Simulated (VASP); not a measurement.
CaIn2Au (a cell with a defect): single point with PBE

Crystal: CaIn2Au (a cell with a defect).

```
CELL_PARAMETERS angstrom
4.58619 -0.03210 -0.00385
2.33169 -5.60316 0.01721
0.00645 0.02669 -7.52514
ATOMIC_POSITIONS crystal
In 0.82015 0.41267 0.74816
In 0.38209 0.30439 0.95717
In 0.66291 0.72501 0.45717
In 0.35436 0.28708 0.55068
Au 0.21359 0.58292 0.24853
Au 0.62801 0.71910 0.04281
Ca 0.09244 0.85183 0.74811
Ca 0.97316 0.12045 0.25279
```

The cell was built by a generator and needn't be a form met in nature.

```yaml
Program: VASP 6.6.1
Task: single point
Functional: PBE
Potentials_or_basis: VASP PAW PBE potentials, release 64 (In_d, Au, Ca_sv)
Cutoff: 520 eV
k_mesh: 4 × 3 × 2
Occupations: gaussian, width 0.1 eV
Spin: no spin polarisation
```

The pressure is 3.9 GPa. The largest force is 1.502 eV/Å and the band gap on the k mesh is none (metal or under the smearing width).

Forces on the atoms (eV/Å):
```
In  -0.578 -0.321 -0.560
In  -0.165  1.007 -0.566
In  -0.315 -0.584  1.202
In   0.898  0.785  0.913
Au   0.072 -0.032 -0.667
Au   0.260 -0.689 -0.121
Ca  -0.014  0.059 -0.567
Ca  -0.156 -0.225  0.366
```

Stress tensor (GPa, compression positive):
```
 4.05  0.54  0.95
 0.54  1.53 -0.23
 0.95 -0.23  6.09
```

Levels at points of the mesh, in eV from the Fermi level:
```csv
k point,band 44,band 45,band 46,band 47,band 48,band 49,band 50,band 51
"(0.00, 0.00, 0.00)",-1.28,-0.74,-0.48,-0.20,0.74,1.04,1.63,1.72
"(0.50, 0.00, 0.00)",-2.58,-1.86,-1.73,-1.06,-0.02,0.38,1.53,1.87
"(0.00, 0.00, 0.50)",-1.60,-1.05,-0.85,-0.62,0.33,0.91,1.50,1.70
"(0.50, 0.00, 0.50)",-2.23,-1.63,-1.36,-0.78,-0.02,1.12,1.50,1.55
```

Wall time 3.9 min on 1 thread of AMD EPYC 7R13 Processor (Zen 3), with other jobs on the host, peak memory 0.33 GiB.

Caveat: the k mesh is coarse (spacing up to 0.42 Å⁻¹), so the values aren't converged. Spin-orbit coupling is left out, which matters for the levels of Au.
